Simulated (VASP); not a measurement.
# CdAs (Fm-3m) in VASP: single point with r2SCAN

Aim: the single point of CdAs with r2SCAN.

Program: VASP 6.6.1. These are calculated values, not measurements. Logs are shortened: lines on timing, memory, paths and dates and some standing lists are left out, and cuts for length are marked.

## Step 1: The cell of the first run

It takes space group Fm-3m (No. 225, cubic). The conventional cell has a = 5.920 Å, b = 5.920 Å, c = 5.920 Å, α = 90.00°, β = 90.00°, γ = 90.00°. Cd (site symmetry m-3m) has 6 As at 2.96 Å within 3.9 Å. Within 3.9 Å of As (site symmetry m-3m) lie 6 Cd at 2.96 Å.

## Step 2: Single point, r2SCAN

POSCAR

```
CdAs
1.0
    0.0000000000      2.9598890000      2.9598890000
    2.9598890000      0.0000000000      2.9598890000
    2.9598890000      2.9598890000      0.0000000000
Cd As
1 1
Direct
    0.5000000000      0.5000000000      0.5000000000
    0.0000000000      0.0000000000      0.0000000000
```

INCAR.step1

```
PREC = Accurate
ENCUT = 550
ISMEAR = -1
SIGMA = 0.1
LREAL = F
LASPH = T
NELM = 120
NBANDS = 16
GGA = PE
ALGO = Normal
EDIFF = 1E-5
LWAVE = T
LCHARG = F
GGA_COMPAT = F
```

INCAR.step2

```
PREC = Accurate
ENCUT = 550
EDIFF = 1E-6
ISMEAR = -1
SIGMA = 0.1
LREAL = F
LASPH = T
NELM = 120
ALGO = Normal
ISIF = 2
LWAVE = F
LCHARG = F
METAGGA = R2SCAN
LMIXTAU = T
NBANDS = 16
ISTART = 1
GGA_COMPAT = F
```

KPOINTS

```
regular mesh
0
Gamma
  10 10 10
```

Potentials or basis: VASP PAW PBE potentials, release 64 (Cd, As).

Run with:

```bash
cat potpaw_PBE.64/Cd/POTCAR potpaw_PBE.64/As/POTCAR > POTCAR
cp INCAR.step1 INCAR
mpirun -np 1 vasp_std > vasp.out
cp INCAR.step2 INCAR
mpirun -np 1 vasp_std > vasp.out
```

OUTCAR:

```text
PREC = Accurate
   ENCUT = 550
   EDIFF = 1E-6
   ISMEAR = -1
   LREAL = F
   LASPH = T
   NELM = 120
   ISIF = 2
   METAGGA = R2SCAN
   ISTART = 1

 ion  position               nearest neighbor table
   1  0.500  0.500  0.500-   2 2.96   2 2.96   2 2.96   2 2.96   2 2.96   2 2.96
   2  0.000  0.000  0.000-   1 2.96   1 2.96   1 2.96   1 2.96   1 2.96   1 2.96

  LATTYP: Found a face centered cubic cell.
 ALAT       =     5.9197780000

  Lattice vectors:

 A1 = (   0.0000000000,   2.9598890000,   2.9598890000)
 A2 = (   2.9598890000,   0.0000000000,   2.9598890000)
 A3 = (   2.9598890000,   2.9598890000,   0.0000000000)

Analysis of symmetry for initial positions (statically):
=====================================================================
 Subroutine PRICEL returns:
 Original cell was already a primitive cell.

 Routine SETGRP: Setting up the symmetry group for a
 face centered cubic supercell.

 Subroutine GETGRP returns: Found 48 space group operations
 (whereof 48 operations were pure point group operations)
 out of a pool of 48 trial point group operations.

The static configuration has the point symmetry O_h .

Analysis of symmetry for dynamics (positions and initial velocities):
=====================================================================
 Subroutine PRICEL returns:
 Original cell was already a primitive cell.

 Routine SETGRP: Setting up the symmetry group for a
 face centered cubic supercell.

 Subroutine GETGRP returns: Found 48 space group operations
 (whereof 48 operations were pure point group operations)
 out of a pool of 48 trial point group operations.

The dynamic configuration has the point symmetry O_h .

 Subroutine INISYM returns: Found 48 space group operations
 (whereof 48 operations are pure point group operations),
 and found     1 'primitive' translations

----------------------------------------------------------------------------------------

                                     Primitive cell

  volume of cell :      51.8628

  direct lattice vectors                    reciprocal lattice vectors
     0.000000000  2.959889000  2.959889000    -0.168925254  0.168925254  0.168925254
     2.959889000  0.000000000  2.959889000     0.168925254 -0.168925254  0.168925254
     2.959889000  2.959889000  0.000000000     0.168925254  0.168925254 -0.168925254

  length of vectors
     4.185915167  4.185915167  4.185915167     0.292587122  0.292587122  0.292587122

  position of ions in fractional coordinates (direct lattice)
     0.500000000  0.500000000  0.500000000
     0.000000000  0.000000000  0.000000000

  ion indices of the primitive-cell ions
   primitive index   ion index
                 1           1
                 2           2

----------------------------------------------------------------------------------------

 KPOINTS: regular mesh

Automatic generation of k-mesh.
 Grid dimensions read from file:
 generate k-points for:   10   10   10

 Generating k-lattice:

  Cartesian coordinates                     Fractional coordinates (reciprocal lattice)
    -0.016892525  0.016892525  0.016892525     0.100000000  0.000000000  0.000000000
     0.016892525 -0.016892525  0.016892525     0.000000000  0.100000000  0.000000000
     0.016892525  0.016892525 -0.016892525     0.000000000  0.000000000  0.100000000

  Length of vectors
     0.029258712  0.029258712  0.029258712

  Shift w.r.t. Gamma in fractional coordinates (k-lattice)
     0.000000000  0.000000000  0.000000000

 Subroutine IBZKPT returns following result:
 ===========================================

 Found     47 irreducible k-points:

 Following reciprocal coordinates:
            Coordinates               Weight
  0.000000  0.000000  0.000000      1.000000
  0.100000  0.000000  0.000000      8.000000
  0.200000  0.000000  0.000000      8.000000
  0.300000  0.000000  0.000000      8.000000
  0.400000  0.000000  0.000000      8.000000
  0.500000  0.000000  0.000000      4.000000
[... 16 lines left out ...]
  0.300000  0.300000  0.000000      6.000000
  0.400000  0.300000  0.000000     24.000000
 [... further k-points ...]
   k-points           NKPTS =     47   k-points in BZ     NKDIM =     47   number of bands    NBANDS=     16
   number of dos      NEDOS =    301   number of ions     NIONS =      2
   total plane-waves  NPLWV =  32768
   dimension x,y,z NGX =    32 NGY =   32 NGZ =   32
   dimension x,y,z NGXF=    64 NGYF=   64 NGZF=   64
   ions per type =               1   1
   NGX,Y,Z   is equivalent  to a cutoff of  12.71, 12.71, 12.71 a.u.
   NGXF,Y,Z  is equivalent  to a cutoff of  25.42, 25.42, 25.42 a.u.
 SYSTEM =  unknown system
   PREC   = accura    normal or accurate (medium, high low for compatibility)
   ISTART =      1    job   : 0-new  1-cont  2-samecut
   ICHARG =      0    charge: 1-file 2-atom 10-const
   ISPIN  =      1    spin polarized calculation?
   LNONCOLLINEAR =      F non collinear calculations
   LSORBIT =      F    spin-orbit coupling
   LASPH  =      T    aspherical Exc in radial PAW
   ENCUT  =  550.0 eV  40.42 Ry    6.36 a.u.   8.00  8.00  8.00*2*pi/ulx,y,z
   NELM   =    120;   NELMIN=  2; NELMDL=  0     # of ELM steps
   EDIFF  = 0.1E-05   stopping-criterion for ELM
   LREAL  =      F    real-space projection
   EDIFFG = 0.1E-04   stopping-criterion for IOM
   NSW    =      0    number of steps for IOM
   IBRION =     -1    ionic relax: 0-MD 1-quasi-New 2-CG
   NFREE  =      0    steps in history (QN), initial steepest desc. (CG)
   ISIF   =      2    stress and relaxation
   ISYM   =      2    0-nonsym 1-usesym 2-fastsym
   POTIM  = 0.5000    time-step for ionic-motion
   TEBEG  =    0.0;   TEEND  =   0.0 temperature during run
   PSTRESS=    0.0 pullay stress
   NELECT =      17.0000    total number of electrons
   NUPDOWN=      -1.0000    fix difference up-down
   EMIN   =  10.00;   EMAX   =-10.00  energy-range for DOS
   EFERMI =   0.00;   METHOD = LEGACY
   ISMEAR =    -1;   SIGMA  =   0.10  broadening in eV -4-tet -1-fermi 0-gaus
   EFERMI_NEDOS =   21; number of points for ismear=-14 and -15
   IALGO  =     38    algorithm
   IMIX   =      4    mixing-type and parameters
     AMIX     =   0.40;   BMIX     =  1.00
     AMIX_MAG =   1.60;   BMIX_MAG =  1.00
  volume/ion in A,a.u.               =      25.93       174.99
  Fermi-wavevector in a.u.,A,eV,Ry     =   1.128771  2.133067 17.335499  1.274123
  Thomas-Fermi vector in A             =   2.265462
   LORBIT       =      0    0 simple, 1 ext, 2 COOP (PROOUT), +10 PAW based schemes
   METAGGA = R2SCAN    functional components
   LHFCALC =     F    Hartree Fock is set to
   AEXX    =    0.0000 exact exchange contribution
   IVDW    =     0    specifies the selected vdW correction
   LEPSILON=     F    determine dielectric tensor
   LRPA    =     F    only Hartree local field effects (RPA)
 non-spin polarized calculation
  energy-cutoff  :      550.00
  volume of cell :       51.86
 maximum number of plane-waves:      1533
   NGX = 17   NGY = 17   NGZ = 17

 number of electron      17.0000003 magnetization

 Free energy of the ion-electron system (eV)
  ---------------------------------------------------
  ext. energy  EPLUGINS =         0.00000000
  ---------------------------------------------------
  free energy    TOTEN  =       -34.46569339 eV

  energy without entropy =      -34.41704541  energy(sigma->0) =      -34.44136940

 E-fermi :   1.8239     XC(G=0): -10.1194

 val. band max:        1.8036018886   @ k =   0.3000   0.1000   0.0000
 cond. band min:       1.8367234693   @ k =  -0.2000   0.3000   0.1000
 fundamental gap:      0.0331215807
 Fermi energy:         1.8239196035

 k-point     1 :       0.0000    0.0000    0.0000
  band No.  band energies     occupation
      1      -9.7109      2.00000
      2      -6.7104      2.00000
      3      -6.7104      2.00000
      4      -6.6803      2.00000
      5      -6.6803      2.00000
      6      -6.6803      2.00000
[... 8 lines left out ...]
     15      11.4095      0.00000
     16      11.4095      0.00000

 k-point     2 :       0.1000    0.0000    0.0000
  band No.  band energies     occupation
      1      -9.6239      2.00000
      2      -6.7233      2.00000
      3      -6.7233      2.00000
      4      -6.6833      2.00000
      5      -6.6723      2.00000
      6      -6.6723      2.00000
[... 8 lines left out ...]
     15      11.0039      0.00000
     16      11.2959      0.00000

 k-point     3 :       0.2000    0.0000    0.0000
  band No.  band energies     occupation
      1      -9.3777      2.00000
      2      -6.7607      2.00000
      3      -6.7607      2.00000
      4      -6.6930      2.00000
      5      -6.6471      2.00000
      6      -6.6471      2.00000
[... 8 lines left out ...]
     15      11.4853      0.00000
     16      11.4853      0.00000

 k-point     4 :       0.3000    0.0000    0.0000
  band No.  band energies     occupation
      1      -9.0239      2.00000
      2      -6.8074      2.00000
      3      -6.8074      2.00000
      4      -6.7115      2.00000
      5      -6.6145      2.00000
      6      -6.6145      2.00000
[... 8 lines left out ...]
     15      12.4751      0.00000
     16      12.4751      0.00000
[... 324 lines left out ...]
 k-point    22 :      -0.2000    0.2000    0.0000
  band No.  band energies     occupation
      1      -8.9764      2.00000
      2      -6.8233      2.00000
      3      -6.7512      2.00000
      4      -6.6899      2.00000
      5      -6.6261      2.00000
      6      -6.5597      2.00000
[... 8 lines left out ...]
     15      13.2508      0.00000
     16      14.7119      0.00000

 k-point    23 :       0.3000    0.3000    0.0000
  band No.  band energies     occupation
      1      -9.0624      2.00000
      2      -6.7301      2.00000
      3      -6.6717      2.00000
      4      -6.5948      2.00000
      5      -6.5948      2.00000
      6      -6.5300      2.00000
[... 8 lines left out ...]
     15      14.5567      0.00000
     16      15.8197      0.00000

 k-point    24 :       0.4000    0.3000    0.0000
  band No.  band energies     occupation
      1      -8.9552      2.00000
      2      -6.7348      2.00000
      3      -6.6845      2.00000
      4      -6.5861      2.00000
      5      -6.5687      2.00000
      6      -6.2988      2.00000
[... 8 lines left out ...]
     15      15.3768      0.00000
     16      16.1445      0.00000

 [... further k-points ...]

------------------------ aborting loop because EDIFF is reached ----------------------------------------

  FORCE on cell =-STRESS in cart. coord.  units (eV):
  Direction    XX          YY          ZZ          XY          YZ          ZX
  --------------------------------------------------------------------------------------
  -------------------------------------------------------------------------------------
  Total       -2.4041473     -2.4041473     -2.4041473      0.0000000      0.0000000      0.0000000
  in kB      -74.2703358    -74.2703358    -74.2703358      0.0000000      0.0000000      0.0000000
  external PRESSURE =     -74.2703358 kB  Pullay stress =       0.0000000 kB

 VOLUME and BASIS-vectors are now :
 -----------------------------------------------------------------------------
  energy-cutoff  :      550.00
  volume of cell :       51.86
      direct lattice vectors                 reciprocal lattice vectors
     0.000000000  2.959889000  2.959889000    -0.168925254  0.168925254  0.168925254
     2.959889000  0.000000000  2.959889000     0.168925254 -0.168925254  0.168925254
     2.959889000  2.959889000  0.000000000     0.168925254  0.168925254 -0.168925254

 POSITION                                       TOTAL-FORCE (eV/Angst)
 -----------------------------------------------------------------------------------
      2.95989      2.95989      2.95989         0.000000      0.000000     -0.000000
      0.00000      0.00000      0.00000        -0.000000      0.000000      0.000000
 -----------------------------------------------------------------------------------
    total drift:                               -0.000000     -0.000000      0.000000

  FREE ENERGIE OF THE ION-ELECTRON SYSTEM (eV)
  ---------------------------------------------------
  free  energy   TOTEN  =       -34.4656933913 eV

  energy  without entropy=      -34.4170454122  energy(sigma->0) =      -34.44136940
```

Run time: 97 s. Hardware: 1 thread of Intel Xeon 8481C, shared host; peak memory 0.21 GiB.

What came out:

```
Free energy            : -34.4657 eV
Pressure               : -7.4 GPa
Band gap on the k mesh : zero (an odd number of electrons rules out a gap without spin polarisation)
```

Caveat: the cell stands under tension; the PAW data sets were made with another functional, which shifts forces and pressure a little; an odd number of electrons without spin polarisation forces a metal; a magnetic or distorted state may lie lower.

The gap in the log of VASP goes by the Fermi energy; the results here count the filled bands.